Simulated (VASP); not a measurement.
Output of a VASP run:

OUTCAR:
```
 ion  position               nearest neighbor table
   1  0.667  0.333  0.498-   4 2.57   4 2.57   4 2.57   3 2.58
   2  0.333  0.667  0.998-   3 2.57   3 2.57   3 2.57   4 2.58
   3  0.667  0.333  0.877-   2 2.57   2 2.57   2 2.57   1 2.58
   4  0.333  0.667  0.377-   1 2.57   1 2.57   1 2.57   2 2.58
  LATTYP: Found a hexagonal cell.
 ALAT       =     4.2214700000
 C/A-ratio  =     1.6147740005
 Subroutine PRICEL returns:
 Original cell was already a primitive cell.
 Subroutine GETGRP returns: Found 12 space group operations
The static configuration has the point symmetry C_3v.
 The point group associated with its full space group is C_6v.
The dynamic configuration has the point symmetry C_3v.
 Subroutine INISYM returns: Found 12 space group operations
 Subroutine IBZKPT returns following result:
 Found     14 irreducible k-points:

 Following reciprocal coordinates:
            Coordinates               Weight
  0.000000  0.000000  0.000000      1.000000
  0.166667  0.000000  0.000000      6.000000
  0.333333 -0.000000  0.000000      6.000000
  0.500000  0.000000  0.000000      3.000000
  0.166667  0.166667  0.000000      6.000000
  0.333333  0.166667  0.000000     12.000000
  0.333333  0.333333  0.000000      2.000000
  0.000000  0.000000  0.333333      2.000000
  0.166667  0.000000  0.333333     12.000000
  0.333333 -0.000000  0.333333     12.000000
  0.500000  0.000000  0.333333      6.000000
  0.166667  0.166667  0.333333     12.000000
  0.333333  0.166667  0.333333     24.000000
  0.333333  0.333333  0.333333      4.000000
   k-points           NKPTS =     14   k-points in BZ     NKDIM =     14   number of bands    NBANDS=     12
   number of dos      NEDOS =    301   number of ions     NIONS =      4
   total plane-waves  NPLWV =  37632
   dimension x,y,z NGX =    28 NGY =   28 NGZ =   48
   dimension x,y,z NGXF=    56 NGYF=   56 NGZF=   96
   ions per type =               2   2
   PREC   = accura    normal or accurate (medium, high low for compatibility)
   ISTART =      0    job   : 0-new  1-cont  2-samecut
   ICHARG =      2    charge: 1-file 2-atom 10-const
   ISPIN  =      1    spin polarized calculation?
   LNONCOLLINEAR =      F non collinear calculations
   LSORBIT =      F    spin-orbit coupling
   INIWAV =      1    electr: 0-lowe 1-rand  2-diag
   ENCUT  =  400.0 eV  29.40 Ry    5.42 a.u.   6.88  6.88 11.12*2*pi/ulx,y,z
   NELM   =    100;   NELMIN=  2; NELMDL= -5     # of ELM steps
   EDIFF  = 0.1E-05   stopping-criterion for ELM
   LREAL  =      F    real-space projection
   NLSPLINE    = F    spline interpolate recip. space projectors
   LMAXMIX     =    4 max onsite mixed and CHGCAR
   VOSKOWN=      0    Vosko Wilk Nusair interpolation
   EDIFFG = 0.1E-04   stopping-criterion for IOM
   NSW    =      0    number of steps for IOM
   NBLOCK =      1;   KBLOCK =      1    inner block; outer block
   IBRION =     -1    ionic relax: 0-MD 1-quasi-New 2-CG
   NFREE  =      0    steps in history (QN), initial steepest desc. (CG)
   ISIF   =      2    stress and relaxation
   ISYM   =      2    0-nonsym 1-usesym 2-fastsym
   TEIN   =    0.0    initial temperature
   TEBEG  =    0.0;   TEEND  =   0.0 temperature during run
   SMASS  =  -3.00    Nose mass-parameter (am)
   PSTRESS=    0.0 pullay stress
   NELECT =      15.5000    total number of electrons
   EFERMI =   0.00;   METHOD = LEGACY
   ISMEAR =     0;   SIGMA  =   0.05  broadening in eV -4-tet -1-fermi 0-gaus
   IALGO  =     38    algorithm
   LDIAG  =      T    sub-space diagonalisation (order eigenvalues)
   IMIX   =      4    mixing-type and parameters
     AMIX     =   0.40;   BMIX     =  1.00
     AMIX_MAG =   1.60;   BMIX_MAG =  1.00
     AMIN     =   0.10
   GGA     = PE    functional components
   VOSKOWN =     0    Vosko Wilk Nusair interpolation
   LHFCALC =     F    Hartree Fock is set to
   LHFONE  =     F    Hartree Fock one center treatment
   AEXX    =    0.0000 exact exchange contribution
   IVDW    =     0    specifies the selected vdW correction
...
```

### OSZICAR
```
       N       E                     dE             d eps       ncg     rms          rms(c)
DAV:   1     0.547288846773E+02    0.54729E+02   -0.46653E+03   336   0.779E+02
DAV:   2    -0.108354801980E+02   -0.65564E+02   -0.61705E+02   496   0.140E+02
DAV:   3    -0.155095722433E+02   -0.46741E+01   -0.46080E+01   424   0.420E+01
DAV:   4    -0.155661739487E+02   -0.56602E-01   -0.56565E-01   392   0.567E+00
DAV:   5    -0.155668409291E+02   -0.66698E-03   -0.66695E-03   428   0.630E-01    0.366E+00
DAV:   6    -0.153429033198E+02    0.22394E+00   -0.46086E-01   372   0.349E+00    0.236E+00
DAV:   7    -0.152937794563E+02    0.49124E-01   -0.42752E-01   396   0.332E+00    0.100E+00
DAV:   8    -0.153012572355E+02   -0.74778E-02   -0.52252E-02   340   0.119E+00    0.257E-01
DAV:   9    -0.152985914350E+02    0.26658E-02   -0.63009E-03   424   0.433E-01    0.132E-01
DAV:  10    -0.152989250012E+02   -0.33357E-03   -0.35438E-03   360   0.309E-01    0.199E-01
DAV:  11    -0.152988188866E+02    0.10611E-03   -0.42525E-04   384   0.105E-01    0.374E-02
DAV:  12    -0.152988269826E+02   -0.80960E-05   -0.15966E-05   396   0.272E-02    0.520E-03
DAV:  13    -0.152988281895E+02   -0.12069E-05   -0.20991E-06   392   0.777E-03    0.285E-03
DAV:  14    -0.152988281994E+02   -0.98490E-08   -0.15509E-07   224   0.232E-03
   1 F= -.15298828E+02 E0= -.15296447E+02  d E =-.476320E-02
```

File OUTCAR:
```
------------------------ aborting loop because EDIFF is reached ----------------------------------------
  FORCE on cell =-STRESS in cart. coord.  units (eV):
  Direction    XX          YY          ZZ          XY          YZ          ZX
  --------------------------------------------------------------------------------------
  Total       -2.2140694     -2.2140691     -2.0988874      0.0000000      0.0000000      0.0000000
  in kB      -33.7185071    -33.7185023    -31.9643783      0.0000000      0.0000000      0.0000000
  external PRESSURE =     -33.1337959 kB  Pullay stress =       0.0000000 kB
  volume of cell :      105.20
      direct lattice vectors                 reciprocal lattice vectors
     4.221470000  0.000000000  0.000000000     0.236884308  0.136765229  0.000000000
    -2.110735000  3.655900000  0.000000000     0.000000000  0.273530458  0.000000000
     0.000000000  0.000000000  6.816720000     0.000000000  0.000000000  0.146698119
 POSITION                                       TOTAL-FORCE (eV/Angst)
 -----------------------------------------------------------------------------------
      2.11074      1.21863      3.39684         0.000000      0.000000      0.015339
     -0.00000      2.43727      6.80520         0.000000      0.000000      0.015339
      2.11074      1.21863      5.97615         0.000000     -0.000000     -0.015339
     -0.00000      2.43727      2.56779        -0.000000      0.000000     -0.015339
 -----------------------------------------------------------------------------------
    total drift:                               -0.000744      0.000429      0.000099
  FREE ENERGIE OF THE ION-ELECTRON SYSTEM (eV)
  ---------------------------------------------------
  free  energy   TOTEN  =       -15.2988281994 eV

  energy  without entropy=      -15.2940649959  energy(sigma->0) =      -15.29644660
```
(Selected blocks of OUTCAR.)

File POSCAR:
```
MgSe
1
    4.2214700000     0.0000000000     0.0000000000
   -2.1107350000     3.6559000000     0.0000000000
    0.0000000000     0.0000000000     6.8167200000
Mg Se
2 2
Direct
  0.6666670000   0.3333330000   0.4983100000
  0.3333330000   0.6666670000   0.9983100000
  0.6666670000   0.3333330000   0.8766900000
  0.3333330000   0.6666670000   0.3766900000
```

**Question.** Reconstruct the remaining input files.

**Answer.** This is not unique; one that fits is the input of the run itself, PBE GGA, plane waves, VASP's PBE PAW potentials (set 64).

File KPOINTS:
```
Automatic mesh
0
Gamma
6 6 3
0 0 0
```

INCAR:
```
ALGO=Normal
EDIFF=1E-6
ENCUT=400
GGA=PE
ISIF=2
ISMEAR=0
LASPH=.TRUE.
LCHARG=.FALSE.
LMAXMIX=4
LREAL=.FALSE.
LWAVE=.FALSE.
NELECT=15.5
NELM=100
PREC=Accurate
SIGMA=0.05
SYSTEM=MgSe
```

POTCAR, in this order: Mg Se (PBE.64 set). Program: vasp_std.

The cell is charged, with a uniform compensating background.

The structure comes from a computed database's MgSe entry (P6_3mc); how it stands against other phases isn't given here. The cell was not relaxed at this level. The run is one of a series of settings (NELECT = 15.5 against the base run), some of them coarse on purpose.
